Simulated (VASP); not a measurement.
Computed with HSE06 screened hybrid, VASP's PBE PAW potentials (set 64) (plane waves; VASP).

The input files of a VASP run:

### INCAR
```
SYSTEM  =  CuGa31As32
PREC  =  Normal; ENCUT  =  400; LREAL  =  Auto
LASPH  =  .TRUE.; ISYM  =  0; NELECT  =  262.0
EDIFF  =  1E-5; NELM  =  50; NELMIN  =  4
ALGO  =  Normal; LMAXMIX  =  4
ISMEAR  =  0; SIGMA  =  0.05
GGA  =  PE; LHFCALC  =  .TRUE.; AEXX  =  0.25
HFSCREEN  =  0.2; PRECFOCK  =  Fast
ISIF  =  0
LWAVE  =  .FALSE.; LCHARG  =  .FALSE.
```

KPOINTS:
```
Automatic mesh
0
Gamma
1 1 1
0 0 0
```

POSCAR:
```
CuGa31As32
1
   11.5222104216     0.0000000000     0.0000000000
    0.0000000000    11.5222104216     0.0000000000
    0.0000000000     0.0000000000    11.5222104216
Ga As Cu
31 32 1
Direct
  0.5000554801   0.0001670892   0.0001719229
  0.7499933018   0.2498642966   0.0000195105
  0.7499341700   0.9997560349   0.2501706491
  0.0000132099   0.9999760312   0.9999943978
  0.2502341313   0.2500951793   0.0004633549
  0.4999802140   0.5000261283   0.0001848870
  0.7499159159   0.7499572784   0.0002493975
  0.2502585747   0.0005766607   0.2502600571
  0.5016151611   0.2523645702   0.2522916298
  0.7480372959   0.4985336541   0.2521384204
  0.5000053857   0.0001240882   0.4999978475
  0.7479701596   0.2522303758   0.4985141574
  0.7498612733   0.0003325562   0.7498314867
  0.9999360893   0.4999417243   0.0002710315
  0.2499634347   0.7500967340   0.9999940638
  0.0003777607   0.2501220291   0.2501694914
  0.2521791585   0.5015552791   0.2521645129
  0.4986852579   0.7480036115   0.2520952963
  0.9999041882   0.0000269529   0.5000208819
  0.2520757918   0.2522151765   0.5016012271
  0.7478391166   0.7477609945   0.5016286745
  0.2500720373   0.9998130403   0.7499210216
  0.4985690736   0.2520705401   0.7481309142
  0.7481418737   0.5011009504   0.7483059595
  0.9997327954   0.7499921398   0.2501555607
  0.0000587936   0.5000809188   0.4999605376
  0.2521082524   0.7480200840   0.4986222194
  0.9998912357   0.2499225246   0.7499391348
  0.2515187610   0.4988986867   0.7486259893
  0.5013307868   0.7479833047   0.7481750537
  0.0001557445   0.7500639621   0.7498647899
  0.6252396396   0.1252410764   0.1254376030
  0.8748117623   0.3746924825   0.1253396395
  0.8747899611   0.1252741634   0.3747796897
  0.1249622465   0.1249648258   0.1249898485
  0.3752440272   0.3752416190   0.1256898801
  0.6248634966   0.6248109314   0.1256062034
  0.8750496585   0.8751157043   0.1249727122
  0.3753026493   0.1258100732   0.3753414272
  0.6202886469   0.3802268777   0.3800808618
  0.8744546106   0.6248877751   0.3752577747
  0.6247707893   0.1256879975   0.6247593685
  0.8746383033   0.3751380796   0.6248565506
  0.8750669913   0.1249045135   0.8750853588
  0.1251657075   0.6252723034   0.1253340949
  0.3747830137   0.8749459214   0.1253573790
  0.1256400729   0.3752534648   0.3752481259
  0.3796804570   0.6205112680   0.3797617420
  0.6248364205   0.8744568681   0.3753226333
  0.1252145177   0.1251452917   0.6252487324
  0.3790161110   0.3798056443   0.6214471833
  0.6205461259   0.6202996564   0.6212170129
  0.8747100136   0.8748691461   0.6252656728
  0.3747274335   0.1251702130   0.8749197735
  0.6248560813   0.3750503129   0.8747625113
  0.8749258489   0.6252987981   0.8749400982
  0.1252270658   0.8749614152   0.3747893949
  0.1254783657   0.6249477435   0.6248286476
  0.3752242158   0.8745455671   0.6248528772
  0.1250249512   0.3746436734   0.8751408934
  0.3750787282   0.6249644821   0.8747711305
  0.6252567606   0.8749785198   0.8749060312
  0.1249228754   0.8751240288   0.8750650592
  0.4996350264   0.4999939659   0.5009800096
```

POTCAR, in this order: Ga As Cu (PBE.64 set). Program: vasp_gam. Read from the step before: WAVECAR.

What VASP printed:

### OSZICAR
```
       N       E                     dE             d eps       ncg     rms          rms(c)
DAV:   1    -0.314484997565E+03   -0.31448E+03   -0.21932E+01   438   0.233E+01    0.137E+01
DAV:   2    -0.314527202771E+03   -0.42205E-01   -0.26049E+00   471   0.140E+01    0.920E+00
DAV:   3    -0.314477005934E+03    0.50197E-01   -0.72807E-01   432   0.977E+00    0.550E+00
DAV:   4    -0.314469511997E+03    0.74939E-02   -0.23048E-01   480   0.524E+00    0.316E+00
DAV:   5    -0.314481253390E+03   -0.11741E-01   -0.71120E-02   543   0.200E+00    0.182E+00
DAV:   6    -0.314486412636E+03   -0.51592E-02   -0.26215E-02   444   0.397E-01    0.104E+00
DAV:   7    -0.314484647433E+03    0.17652E-02   -0.16024E-02   471   0.314E-01    0.578E-01
DAV:   8    -0.314485230915E+03   -0.58348E-03   -0.14623E-02   489   0.309E-01    0.350E-01
DAV:   9    -0.314487519002E+03   -0.22881E-02   -0.17896E-02   462   0.194E-01    0.258E-01
DAV:  10    -0.314490702455E+03   -0.31835E-02   -0.22065E-02   462   0.166E-01    0.242E-01
DAV:  11    -0.314494038594E+03   -0.33361E-02   -0.23861E-02   471   0.180E-01    0.256E-01
DAV:  12    -0.314496736633E+03   -0.26980E-02   -0.22012E-02   480   0.183E-01    0.266E-01
DAV:  13    -0.314498297723E+03   -0.15611E-02   -0.17407E-02   486   0.185E-01    0.257E-01
DAV:  14    -0.314498780437E+03   -0.48271E-03   -0.11683E-02   498   0.167E-01    0.232E-01
DAV:  15    -0.314498588598E+03    0.19184E-03   -0.65576E-03   489   0.139E-01    0.194E-01
DAV:  16    -0.314498148377E+03    0.44022E-03   -0.30535E-03   498   0.107E-01    0.152E-01
DAV:  17    -0.314497739709E+03    0.40867E-03   -0.11215E-03   480   0.761E-02    0.109E-01
DAV:  18    -0.314497480185E+03    0.25952E-03   -0.33348E-04   480   0.510E-02    0.732E-02
DAV:  19    -0.314497372635E+03    0.10755E-03   -0.14088E-04   453   0.330E-02    0.427E-02
DAV:  20    -0.314497367248E+03    0.53862E-05   -0.18715E-04   300   0.235E-02    0.235E-02
DAV:  21    -0.314497409144E+03   -0.41896E-04   -0.27235E-04   309   0.200E-02    0.194E-02
DAV:  22    -0.314497458335E+03   -0.49190E-04   -0.29557E-04   354   0.212E-02    0.235E-02
DAV:  23    -0.314497494172E+03   -0.35837E-04   -0.25576E-04   363   0.215E-02    0.259E-02
DAV:  24    -0.314497512015E+03   -0.17843E-04   -0.18910E-04   345   0.206E-02    0.259E-02
DAV:  25    -0.314497515898E+03   -0.38834E-05   -0.11783E-04   318   0.188E-02    0.235E-02
DAV:  26    -0.314497512320E+03    0.35784E-05   -0.64694E-05   282   0.155E-02
   1 F= -.31449751E+03 E0= -.31449629E+03  d E =-.243775E-02
```

**OUTCAR**
```
------------------------ aborting loop because EDIFF is reached ----------------------------------------
  volume of cell :     1529.70
      direct lattice vectors                 reciprocal lattice vectors
    11.522210422  0.000000000  0.000000000     0.086788903  0.000000000  0.000000000
     0.000000000 11.522210422  0.000000000     0.000000000  0.086788903  0.000000000
     0.000000000  0.000000000 11.522210422     0.000000000  0.000000000  0.086788903
  FREE ENERGIE OF THE ION-ELECTRON SYSTEM (eV)
  ---------------------------------------------------
  free  energy   TOTEN  =      -314.4975123200 eV

  energy  without entropy=     -314.4950745710  energy(sigma->0) =     -314.49629345

  exchange ACFDT corr.  =         0.00000000  see jH, gK, PRB 81, 115126
```
(Selected blocks of OUTCAR.)

**OUTCAR**
```
 val. band max:        2.0083828738   @ k =   0.0000   0.0000   0.0000

 cond. band min:       2.1928813449   @ k =   0.0000   0.0000   0.0000


 Fermi energy:         2.0975158083

 k-point     1 :       0.0000    0.0000    0.0000
  band No.  band energies     occupation
      1     -11.6349      2.00000
      2     -10.7694      2.00000
      3     -10.7525      2.00000
      4     -10.7496      2.00000
      5     -10.7487      2.00000
      6     -10.7450      2.00000
      7     -10.6892      2.00000
      8     -10.1061      2.00000
      9     -10.1031      2.00000
     10     -10.1028      2.00000
     11     -10.1009      2.00000
     12     -10.0789      2.00000
     13     -10.0781      2.00000
     14     -10.0775      2.00000
     15     -10.0759      2.00000
     16     -10.0731      2.00000
     17     -10.0726      2.00000
     18     -10.0682      2.00000
     19     -10.0558      2.00000
     20      -9.9540      2.00000
     21      -9.9481      2.00000
     22      -9.9465      2.00000
     23      -9.7717      2.00000
     24      -9.2912      2.00000
     25      -9.2727      2.00000
     26      -9.2718      2.00000
     27      -9.2180      2.00000
     28      -9.2164      2.00000
     29      -9.2075      2.00000
     30      -9.1721      2.00000
     31      -9.1680      2.00000
     32      -9.1661      2.00000
     33      -5.2375      2.00000
     34      -5.2359      2.00000
     35      -5.2252      2.00000
     36      -5.0420      2.00000
     37      -5.0284      2.00000
     38      -5.0276      2.00000
     39      -5.0261      2.00000
     40      -5.0220      2.00000
     41      -4.9880      2.00000
     42      -4.9734      2.00000
     43      -4.9723      2.00000
     44      -4.9713      2.00000
     45      -4.6667      2.00000
     46      -4.0519      2.00000
     47      -4.0508      2.00000
     48      -4.0500      2.00000
     49      -4.0264      2.00000
     50      -4.0072      2.00000
     51      -4.0045      2.00000
...
```

The cell is charged, with a uniform compensating background. The supercell is sampled at Γ alone, which is coarse: total energies, pressure and levels can be off, energies of defects by several tenths of an eV.

The cell is a supercell with a defect, built from GaAs (zinc blende): Cu_Ga, charge +2. The cell's shape comes from a PBE relaxation. The run is not spin-polarised, so no state with unpaired spins was tried.
